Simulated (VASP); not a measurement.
# ZnCdSO: structure and properties in VASP, part 2 of 5

Aim: relax ZnCdSO, then compute properties on the relaxed cell. The cell is invented: it takes the structure of a Materials Project entry for ZnCdSeS (space group 156 there), with some of its atoms replaced by other elements, volume scaled by an estimate. It may not be a known or stable phase.

VASP 6.6.1; optB86b-vdW; plane waves and PAW (Cd, Zn, S, O); invented cell.

So far, gap on the k-mesh (eV): step 2 (rough relaxation of the start cell) 0.180.

**3. Relaxing cell and atoms (optB86b-vdW)**

Properties are meant for the cell that this level of theory prefers, so cell and atoms are relaxed first (ISIF = 3) until forces and stress are small; EDIFFG sets the threshold.

INCAR

```
SYSTEM = ZnCdSO
PREC = Accurate
ENCUT = 520
EDIFF = 1E-06
NELM = 100
ISMEAR = 0
SIGMA = 0.05
LREAL = .FALSE.
ALGO = Normal
GGA = MK
AGGAC = 0
LUSE_VDW = .TRUE.
PARAM1 = 0.1234
PARAM2 = 1
LASPH = .TRUE.
NBANDS = 24
LORBIT = 11
LWAVE = .FALSE.
LCHARG = .FALSE.
KPAR = 2
IBRION = 2
NSW = 60
ISIF = 3
EDIFFG = -0.01
```

POSCAR

```
ZnCdSO
1.0
    3.7403578292      0.0000000000      0.0000000000
   -1.8701789146      3.2392451542      0.0000000000
    0.0000000000      0.0000000000      5.9779224523
Cd Zn S O
1 1 1 1
Direct
    0.0000000000      0.0000000000      0.4675475778
    0.3333333300      0.6666666700      0.0304674121
    0.0000000000      0.0000000000      0.8935370778
    0.3333333300      0.6666666700      0.3604479323
```

KPOINTS

```
Automatic mesh
0
Gamma
7 7 4
0 0 0
```

PAW data sets: Cd, Zn, S and O (PBE family, release 64).

On the command line:

```sh
mpirun -np 2 vasp_std
```

The program printed:

```text
[banner, memory and clock lines left out]
running    2 mpi-ranks, on    1 nodes
 distrk:  each k-point on    1 cores,    2 groups
 distr:  one band on    1 cores,    1 groups

 POSCAR found type information on POSCAR CdZnS O
 POSCAR found :  4 types and       4 ions
 [... a notice as in an earlier step ...]

 [... a notice as in an earlier step ...]

 LDA part: xc-table for (Slater+PW92), standard interpolation
 POSCAR, INCAR and KPOINTS ok, starting setup
 FFT: planning ... GRIDC
 FFT: planning ... GRID_SOFT
 FFT: planning ... GRID
 WAVECAR not read
 entering main loop
       N       E                     dE             d eps       ncg     rms          rms(c)
DAV:   1     0.283795827218E+03    0.28380E+03   -0.17786E+04  1344   0.168E+03
DAV:   2     0.143678910505E+02   -0.26943E+03   -0.25817E+03  1472   0.394E+02
DAV:   3    -0.763469539490E+01   -0.22003E+02   -0.21834E+02  1656   0.116E+02
DAV:   4    -0.795220137932E+01   -0.31751E+00   -0.31740E+00  1456   0.147E+01
DAV:   5    -0.795620350235E+01   -0.40021E-02   -0.40015E-02  1704   0.156E+00    0.128E+01
DAV:   6    -0.548943901758E+01    0.24668E+01   -0.82785E+00  1976   0.548E+01    0.906E+00
DAV:   7    -0.551393679138E+01   -0.24498E-01   -0.25971E+00  1416   0.129E+01    0.622E+00
DAV:   8    -0.552430628111E+01   -0.10369E-01   -0.68417E-01  1648   0.621E+00    0.154E+00
DAV:   9    -0.548754156837E+01    0.36765E-01   -0.21750E-01  1856   0.470E+00    0.478E-01
DAV:  10    -0.548756815391E+01   -0.26586E-04   -0.31572E-02  1464   0.144E+00    0.128E-01
DAV:  11    -0.548765216187E+01   -0.84008E-04   -0.20032E-03  1448   0.425E-01    0.941E-02
DAV:  12    -0.548767800177E+01   -0.25840E-04   -0.27634E-04  1624   0.115E-01    0.521E-02
DAV:  13    -0.548770659091E+01   -0.28589E-04   -0.55829E-05  1352   0.667E-02    0.145E-02
DAV:  14    -0.548770642214E+01    0.16878E-06   -0.11437E-05  1864   0.437E-02    0.481E-03
DAV:  15    -0.548770642268E+01   -0.53660E-09   -0.15469E-06  1016   0.152E-02
   1 F= -.54877064E+01 E0= -.54877004E+01  d E =-.548771E+01
 curvature:   0.00 expect dE= 0.000E+00 dE for cont linesearch  0.000E+00
 trial: gam= 0.00000 g(F)=  0.128E-03 g(S)=  0.114E-03 ort = 0.000E+00 (trialstep = 0.100E+01)
 search vector abs. value=  0.242E-03
 bond charge predicted
       N       E                     dE             d eps       ncg     rms          rms(c)
DAV:   1    -0.548919111097E+01   -0.14847E-02   -0.65465E-02  1440   0.264E+00    0.296E-01
DAV:   2    -0.548800597166E+01    0.11851E-02   -0.61541E-03  1648   0.131E+00    0.974E-02
DAV:   3    -0.548788010216E+01    0.12587E-03   -0.39933E-04  1664   0.233E-01    0.760E-02
DAV:   4    -0.548785332058E+01    0.26782E-04   -0.57435E-05  1472   0.548E-02    0.450E-02
DAV:   5    -0.548784028045E+01    0.13040E-04   -0.65575E-06  1896   0.531E-02    0.688E-03
DAV:   6    -0.548783953069E+01    0.74976E-06   -0.41584E-06  1504   0.205E-02
   2 F= -.54878395E+01 E0= -.54878306E+01  d E =-.133108E-03
[...]
3 F= -.54878423E+01 E0= -.54878329E+01  d E =-.135899E-03
 curvature:  -0.57 expect dE=-0.385E-04 dE for cont linesearch -0.417E-06
 trial: gam= 0.33198 g(F)=  0.162E-04 g(S)=  0.510E-04 ort =-0.133E-04 (trialstep = 0.103E+01)
 search vector abs. value=  0.851E-04
 bond charge predicted
       N       E                     dE             d eps       ncg     rms          rms(c)
DAV:   1    -0.548804017006E+01   -0.19708E-03   -0.24915E-02  1384   0.125E+00    0.104E-01
DAV:   2    -0.548789944098E+01    0.14073E-03   -0.83795E-04  1680   0.417E-01    0.434E-02
DAV:   3    -0.548787446716E+01    0.24974E-04   -0.56959E-05  1656   0.883E-02    0.295E-02
DAV:   4    -0.548786765288E+01    0.68143E-05   -0.13286E-05  1672   0.310E-02    0.149E-02
DAV:   5    -0.548786663604E+01    0.10168E-05   -0.21914E-06  1176   0.192E-02    0.333E-03
DAV:   6    -0.548786669953E+01   -0.63494E-07   -0.95408E-07   672   0.109E-02
   4 F= -.54878667E+01 E0= -.54878546E+01  d E =-.243780E-04
 trial-energy change:   -0.000024  1 .order   -0.000030   -0.000065    0.000005
 step:   0.8987(harm=  0.9498)  dis= 0.00119  next Energy=    -5.487867 (dE=-0.247E-04)
 reached required accuracy - stopping structural energy minimisation
```

It took 3.8 min on 2 MPI ranks of Intel Xeon Platinum 8259CL at 2.50GHz (Skylake/Cascade Lake), shared host; peak memory 0.89 GiB.

From OUTCAR (step 3):

```text
  LATTYP: Found a hexagonal cell.
 ALAT       =     3.7403578292
 C/A-ratio  =     1.5982220753

The static configuration has the point symmetry C_3v.

 Found     28 irreducible k-points:

   k-points           NKPTS =     28   k-points in BZ     NKDIM =     28   number of bands    NBANDS=     24

   dimension x,y,z NGX =    28 NGY =   28 NGZ =   48
   dimension x,y,z NGXF=    56 NGYF=   56 NGZF=   96

   ENCUT  =  520.0 eV  38.22 Ry    6.18 a.u.   6.95  6.95 11.11*2*pi/ulx,y,z

   NELECT =      36.0000    total number of electrons

 E-fermi :   1.4857

 k-point     1 :       0.0000    0.0000    0.0000
  band No.  band energies     occupation
    ...
     14       0.1642      2.00000
     15       0.1642      2.00000
     16       0.8997      2.00000
     17       1.3971      1.98775
     18       1.3971      1.98775
     19       1.5651      0.02476
     20       5.1848      0.00000
     21       8.7196      0.00000
     22       8.7196      0.00000
     23       9.1601      0.00000
    ...

 k-point     2 :       0.1429    0.0000    0.0000
  band No.  band energies     occupation
    ...
     14      -0.5291      2.00000
     15      -0.0427      2.00000
     16       0.2764      2.00000
     17       0.7941      2.00000
     18       1.1995      2.00000
     19       2.4987      0.00000
     20       6.0491      0.00000
     21       8.1873      0.00000
     22       9.0047      0.00000
     23       9.2545      0.00000
    ...

Total vdW correction in eV:      7.2894724

  Total       -0.0049176     -0.0049176      0.0008727      0.0000000     -0.0000000      0.0000000
  in kB       -0.1086078     -0.1086078      0.0192746      0.0000000     -0.0000000      0.0000000
  external PRESSURE =      -0.0659803 kB  Pullay stress =       0.0000000 kB

  energy-cutoff  :      520.00
  volume of cell :       72.54
      direct lattice vectors                 reciprocal lattice vectors
     3.741042761 -0.000000000 -0.000000000     0.267305151  0.154328689 -0.000000000
    -1.870521380  3.239838323 -0.000000000     0.000000000  0.308657377 -0.000000000
    -0.000000000  0.000000000  5.985275882     0.000000000  0.000000000  0.167076676

 POSITION                                       TOTAL-FORCE (eV/Angst)
 -----------------------------------------------------------------------------------
     -0.00000      0.00000      2.79583        -0.000000      0.000000      0.003022
     -0.00000      2.15989      0.18588         0.000000     -0.000000     -0.002268
     -1.87052      3.23984      5.34849         0.000000     -0.000000     -0.007209
     -0.00000      2.15989      2.15601        -0.000000      0.000000      0.006455
 -----------------------------------------------------------------------------------
    total drift:                                0.000030     -0.000027      0.000291

  FREE ENERGIE OF THE ION-ELECTRON SYSTEM (eV)
  ---------------------------------------------------
  free  energy   TOTEN  =        -5.4878666995 eV

  energy  without entropy=       -5.4878424285  energy(sigma->0) =       -5.48785456

Total vdW correction in eV:      7.2894934

 total charge
# of ion       s       p       d       tot
------------------------------------------
    1        0.368   0.268   9.606  10.241
    2        0.521   0.509   9.832  10.861
    3        1.322   2.433   0.000   3.755
    4        1.554   3.372   0.000   4.926
--------------------------------------------------
tot          3.765   6.581  19.438  29.783

[... 2 parts as in an earlier step ...]

[... 7 further parts left out ...]
```

Step by step:

| step | energy less that of the first step (eV) | largest force (eV/Å) | pressure (GPa) | volume (Å³) |
| --- | --- | --- | --- | --- |
| 1 | 0.0000 | 0.0390 | 0.12 | 72.43 |
| 2 | -0.0001 | 0.0177 | -0.04 | 72.57 |
| 3 | -0.0001 | 0.0144 | -0.08 | 72.59 |
| 4 | -0.0002 | 0.0072 | -0.01 | 72.54 |

| conventional cell, symmetrised | before | after | change |
| --- | --- | --- | --- |
| a (Å) | 3.740 | 3.741 | +0.0 % |
| b (Å) | 3.740 | 3.741 | +0.0 % |
| c (Å) | 5.978 | 5.985 | +0.1 % |
| volume (Å³/atom) | 18.11 | 18.14 | +0.2 % |

The relaxed structure:

```
Cd Zn S O
1.0
     3.74104    0.00000    0.00000
    -1.87052    3.23984    0.00000
     0.00000    0.00000    5.98528
Cd Zn S O
1 1 1 1
Direct
  0.00000 0.00000 0.46712
  0.33333 0.66667 0.03106
  0.00000 0.00000 0.89361
  0.33333 0.66667 0.36022
```

This step gave:

```yaml
irreducible_k_points: 28
free_energy_toten: -5.488 eV
fermi_energy: 1.486 eV
pressure: -0.006598 GPa
scf_cycles_over_all_ionic_steps: 31
gap_on_the_k_mesh: 0.1680 eV
least_direct_gap_on_the_k_mesh: 0.1680 eV
```

It ends with a largest force of 0.007 eV/Å and a pressure of -0.01 GPa.

**4. Single point with fields (optB86b-vdW)**

A single point on the relaxed cell gives a clean self-consistent state, with density, ELF and potential written out.

Changes to INCAR since step 3:

```diff
@@ -18,7 +18,5 @@
 LWAVE = .FALSE.
-LCHARG = .FALSE.
-KPAR = 2
-IBRION = 2
-NSW = 60
-ISIF = 3
-EDIFFG = -0.01
+LCHARG = .TRUE.
+ISIF = 2
+LELF = .TRUE.
+LVHAR = .TRUE.
```

POSCAR

```
ZnCdSO
1.0
    3.7410427610      0.0000000000      0.0000000000
   -1.8705213805      3.2398383226      0.0000000000
    0.0000000000      0.0000000000      5.9852758817
Cd Zn S O
1 1 1 1
Direct
    0.0000000000      0.0000000000      0.4671176302
    0.3333333300      0.6666666700      0.0310555671
    0.0000000000      0.0000000000      0.8936077745
    0.3333333300      0.6666666700      0.3602190282
```

KPOINTS is that of step 3.

On the command line:

```sh
mpirun -np 2 vasp_std
```

The program printed:

```text
[banner, memory and clock lines left out]
running    2 mpi-ranks, on    1 nodes
 distrk:  each k-point on    2 cores,    1 groups
 distr:  one band on    1 cores,    2 groups

 POSCAR found type information on POSCAR CdZnS O
 POSCAR found :  4 types and       4 ions
 [... a notice as in an earlier step ...]

 [... a notice as in an earlier step ...]

 LDA part: xc-table for (Slater+PW92), standard interpolation
 POSCAR, INCAR and KPOINTS ok, starting setup
 FFT: planning ... GRIDC
 FFT: planning ... GRID_SOFT
 FFT: planning ... GRID
 WAVECAR not read
 entering main loop
       N       E                     dE             d eps       ncg     rms          rms(c)
DAV:   1     0.284461224799E+03    0.28446E+03   -0.17849E+04  1344   0.169E+03
DAV:   2     0.147503001085E+02   -0.26971E+03   -0.25837E+03  1456   0.389E+02
DAV:   3    -0.762492866912E+01   -0.22375E+02   -0.22204E+02  1696   0.115E+02
DAV:   4    -0.795125634051E+01   -0.32633E+00   -0.32622E+00  1480   0.148E+01
DAV:   5    -0.795529154303E+01   -0.40352E-02   -0.40351E-02  1720   0.156E+00    0.128E+01
DAV:   6    -0.549021879159E+01    0.24651E+01   -0.82593E+00  1992   0.547E+01    0.904E+00
DAV:   7    -0.551402871397E+01   -0.23810E-01   -0.25870E+00  1392   0.129E+01    0.620E+00
DAV:   8    -0.552505256887E+01   -0.11024E-01   -0.69106E-01  1664   0.623E+00    0.155E+00
DAV:   9    -0.548776757568E+01    0.37285E-01   -0.22044E-01  1840   0.474E+00    0.481E-01
DAV:  10    -0.548779199364E+01   -0.24418E-04   -0.32161E-02  1472   0.146E+00    0.131E-01
DAV:  11    -0.548787238611E+01   -0.80392E-04   -0.20419E-03  1480   0.429E-01    0.960E-02
DAV:  12    -0.548789802825E+01   -0.25642E-04   -0.28585E-04  1632   0.116E-01    0.529E-02
DAV:  13    -0.548792643317E+01   -0.28405E-04   -0.56768E-05  1384   0.672E-02    0.146E-02
DAV:  14    -0.548792624408E+01    0.18909E-06   -0.11431E-05  1792   0.441E-02    0.485E-03
DAV:  15    -0.548792625063E+01   -0.65484E-08   -0.15832E-06  1072   0.156E-02
   1 F= -.54879263E+01 E0= -.54879141E+01  d E =-.242273E-04
```

It took 58 s on 2 MPI ranks; peak memory 0.65 GiB.

OUTCAR, selected parts (step 4):

```text
  LATTYP: Found a hexagonal cell.
 ALAT       =     3.7410427610
 C/A-ratio  =     1.5998950731

The static configuration has the point symmetry C_3v.

 Found     28 irreducible k-points:

   ENCUT  =  520.0 eV  38.22 Ry    6.18 a.u.   6.96  6.96 11.13*2*pi/ulx,y,z

   NELECT =      36.0000    total number of electrons

 E-fermi :   1.4856

 k-point     1 :       0.0000    0.0000    0.0000
  band No.  band energies     occupation
    ...
     14       0.1643      2.00000
     15       0.1643      2.00000
     16       0.8998      2.00000
     17       1.3970      1.98778
     18       1.3970      1.98778
     19       1.5650      0.02471
     20       5.1847      0.00000
     21       8.7195      0.00000
     22       8.7195      0.00000
     23       9.1599      0.00000
    ...

 k-point     2 :       0.1429    0.0000    0.0000
  band No.  band energies     occupation
    ...
     14      -0.5290      2.00000
     15      -0.0426      2.00000
     16       0.2763      2.00000
     17       0.7942      2.00000
     18       1.1994      2.00000
     19       2.4987      0.00000
     20       6.0490      0.00000
     21       8.1872      0.00000
     22       9.0045      0.00000
     23       9.2544      0.00000
    ...

Total vdW correction in eV:      7.2894594

  Total        0.0027018      0.0027018      0.0085726      0.0000000      0.0000000      0.0000000
  in kB        0.0596700      0.0596700      0.1893308      0.0000000      0.0000000      0.0000000
  external PRESSURE =       0.1028903 kB  Pullay stress =       0.0000000 kB

  energy-cutoff  :      520.00
  volume of cell :       72.54
      direct lattice vectors                 reciprocal lattice vectors
     3.741042761  0.000000000  0.000000000     0.267305151  0.154328689  0.000000000
    -1.870521381  3.239838323  0.000000000     0.000000000  0.308657377  0.000000000
     0.000000000  0.000000000  5.985275882     0.000000000  0.000000000  0.167076676

 POSITION                                       TOTAL-FORCE (eV/Angst)
 -----------------------------------------------------------------------------------
      0.00000      0.00000      2.79583         0.000000      0.000000      0.002861
     -0.00000      2.15989      0.18588         0.000000      0.000000     -0.002143
      0.00000      0.00000      5.34849         0.000000      0.000000     -0.007274
     -0.00000      2.15989      2.15601        -0.000000     -0.000000      0.006556
 -----------------------------------------------------------------------------------
    total drift:                                0.000030     -0.000027     -0.000105

  FREE ENERGIE OF THE ION-ELECTRON SYSTEM (eV)
  ---------------------------------------------------
  free  energy   TOTEN  =        -5.4879262506 eV

  energy  without entropy=       -5.4879020233  energy(sigma->0) =       -5.48791414

Total vdW correction in eV:      7.2894657

 total charge
# of ion       s       p       d       tot
------------------------------------------
    1        0.368   0.268   9.606  10.241
    2        0.521   0.509   9.832  10.862
    3        1.322   2.433   0.000   3.755
    4        1.554   3.372   0.000   4.926
--------------------------------------------------
tot          3.764   6.581  19.438  29.783

[... 3 parts as in an earlier step ...]

[... 7 further parts left out ...]
```

This step gave:

* SCF cycles: 15
* pressure: 0.01029 GPa

Valence electrons inside each PAW sphere by angular momentum. Sphere charges, by row:

| atom | s (e) | p (e) | d (e) | tot (e) |
| --- | --- | --- | --- | --- |
| Cd1 | 0.368 | 0.268 | 9.606 | 10.24 |
| Zn2 | 0.521 | 0.509 | 9.832 | 10.86 |
| S3 | 1.322 | 2.433 | 0 | 3.755 |
| O4 | 1.554 | 3.372 | 0 | 4.926 |

Valence density in the ac plane at fractional y = 0.000, with atoms of Cd and S within 0.2 Å of it. It is the smooth field of the valence electrons, not physical close to the nuclei.

Ten steps, logarithmic in the rise over the least value, from '0' (0.0 e/Å³) to '9' (9.3 e/Å³), each cell a mean:
```
45543222223455
04543211223553
14543211123553
55542110123455
55432100012345
44321000001234
33211000001223
33211000001233
65421000001345
87642100012468
99752111113689
99753211123689
98743222223578
77532222222467
54321122211234
22211111111122
11100111100011
00000011100000
11111111111111
22211111111222
43322222222334
55432222223445
```
Columns run along a (3.7 Å), rows up along c (6.0 Å). Atoms in or near the plane, at fractional coordinates: Cd at (0.00, 0.47), S at (0.00, 0.89).

ELF in the ac plane at fractional y = 0.000, with atoms of Cd and S within 0.2 Å of it. It is the smooth field of the valence electrons, not physical close to the nuclei.

Ten even steps from '_' (0.00) to '@' (0.86), each cell a mean:
```
**%%@@@@##==::..::==%%@@@@##
--**@@@@%%==::..::++%%@@%%++
--**@@@@%%++::..::**%%@@%%++
%%%%@@@@##==....::++%%@@@@%%
@@@@@@%%**--..__..==##@@@@@@
@@@@%%##==::______::++##%%@@
======--::..______..::--====
::::::....__________....::::
::::::::..________....::::::
__..::::....______..::--::..
____..::::..........::::..__
____..::....::--::..::::____
____..::..::--==--....::..__
....::::..::==++==::..::::..
----::....::======::....::--
::::......::------........::
..________....::....______..
__________........__________
::::::..................::::
****++==::..........::==****
%%%%%%**==::::::::::==##%%%%
%%@@@@%%++::::..::--**@@@@@@
```
Columns run along a (3.7 Å), rows up along c (6.0 Å). Atoms in or near the plane, at fractional coordinates: Cd at (0.00, 0.47), S at (0.00, 0.89).

Electrostatic potential energy in the ac plane at fractional y = 0.000, with atoms of Cd and S within 0.2 Å of it. With pseudopotentials it is smooth inside the atoms' cores, unlike the true potential.

Values in eV, 22 rows by 14 columns, each cell a mean:
```
-75 -67 -38  -7  -1   1   0   0   0   1  -1 -14 -47 -70
-75 -75 -55 -13  -1   2   2   2   2   1  -2 -24 -63 -75
-75 -75 -54 -13  -1   2   3   3   3   2  -2 -24 -62 -75
-70 -62 -34  -6   1   3   4   4   4   3   0 -12 -42 -65
-38 -28 -11  -1   2   4   4   5   4   4   2  -3 -15 -31
 -6  -4  -1   2   4   4   5   5   5   4   3   1  -2  -5
 -2  -1   1   2   3   4   5   5   4   4   3   2   0  -1
 -6  -5  -2   1   3   4   4   4   4   3   2   0  -3  -5
-10 -10  -8  -3   1   3   4   4   4   2   0  -5  -9 -10
-12 -12 -11  -7  -2   2   4   4   3   1  -3  -9 -11 -12
-13 -13 -12  -9  -3   2   4   4   3   1  -5 -10 -12 -13
-13 -13 -12  -9  -4   1   4   4   3   0  -5 -10 -12 -13
-13 -13 -11  -9  -3   2   4   4   3   1  -4 -10 -12 -13
-12 -11 -10  -6  -1   3   4   4   4   2  -2  -8 -11 -12
 -9  -9  -6  -1   2   4   5   5   4   3   1  -3  -7  -9
 -4  -3  -1   1   3   4   4   5   4   4   3   1  -2  -3
  1   1   2   3   4   4   4   4   4   4   3   3   2   1
  3   3   3   3   3   3   3   3   3   3   4   3   3   3
  3   3   3   3   3   2   2   1   2   3   3   3   3   3
  1   1   2   3   2   1   0   0   0   1   2   3   2   1
 -7  -4  -1   1   1   0  -1  -1  -1   1   1   1  -2  -5
-37 -27 -10  -1   0   0  -1  -1  -1   0   0  -3 -14 -30
```
Columns run along a (3.7 Å; values clipped at the 3rd and 97th percentile), rows up along c (6.0 Å). Atoms in or near the plane, at fractional coordinates: Cd at (0.00, 0.47), S at (0.00, 0.89).

In this run the pressure is 0.01 GPa, small enough to go on.

[end of part 2 of 5]

[Lines on the potential files, build, host, timing and source positions are cut from VASP's logs without a mark.]

[Logs are printed without paths, hosts, clocks, repeated set-up lines and the standing remarks that a program may print on its own settings, such as how far it seeks lower states.]

[Hosts, paths, dates, database ids (printed as entryN), source tags and the programs' standing remarks are cut or masked in the printed files.]

[A measured line is paired with the nearest computed mode of its activity, which favours agreement.]

[In band tables of VASP the shares of atoms and orbitals are scaled to a sum of 1 inside the atoms' spheres.]
